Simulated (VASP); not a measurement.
Input:

```
CELL_PARAMETERS angstrom
      1.98564    -3.43924     0.00000
      1.98564     3.43924     0.00000
      0.00000     0.00000     5.16129
ATOMIC_POSITIONS crystal
  Ni 0.00000 0.00000 0.50000
  Ni 0.00000 0.00000 0.00000
  Sb 0.33333 0.66667 0.25000
  Sb 0.66667 0.33333 0.75000
```

Level of theory: PBE GGA, VASP's PBE PAW potentials (set 64) (plane waves; VASP). Numerical set-up: 480 eV cut-off, 18×18×10 Γ-centred mesh, first-order Methfessel-Paxton smearing of 0.10 eV, potentials Ni Sb.

Each row applies one change to this cell, which was relaxed at other settings and keeps the small stress of the first row; at a fixed cut-off the stress holds a Pulay part, so it need not integrate to ΔE exactly. Stress is in GPa, positive when the cell is compressed.

```csv
change,ΔE (meV/atom),σxx,σyy,σzz,"largest shear component, with its sign (GPa)",largest force (eV/Å)
none,0.0,-0.07,-0.07,0.03,0.00,0.000
uniaxial strain of +0.5 % along z,0.2,-0.44,-0.44,-0.86,0.00,0.000
uniaxial strain of -0.5 % along z,0.3,0.31,0.31,0.96,0.00,0.000
uniaxial strain of +1.0 % along z,0.9,-0.78,-0.78,-1.72,0.00,0.000
uniaxial strain of -1.0 % along z,1.1,0.72,0.72,1.90,0.00,0.000
uniaxial strain of +1.5 % along z,2.1,-1.13,-1.13,-2.57,0.00,0.000
uniaxial strain of -1.5 % along z,2.4,1.15,1.15,2.87,0.00,0.000
uniaxial strain of +2.0 % along z,3.8,-1.46,-1.46,-3.38,0.00,0.000
uniaxial strain of -2.0 % along z,4.3,1.64,1.64,3.91,0.00,0.000
uniaxial strain of +2.5 % along z,5.8,-1.77,-1.77,-4.14,0.00,0.000
uniaxial strain of -2.5 % along z,6.7,2.10,2.10,4.95,0.00,0.000
uniaxial strain of +3.0 % along z,8.3,-2.08,-2.08,-4.84,0.00,0.000
uniaxial strain of -3.0 % along z,9.7,2.57,2.57,6.01,0.00,0.000
```

Failed runs are left out, and for metals the shear rows, which the mesh's noise covers.

The compound is NiSb in the NiAs type structure. The run is not spin-polarised, so no magnetic state was tried.
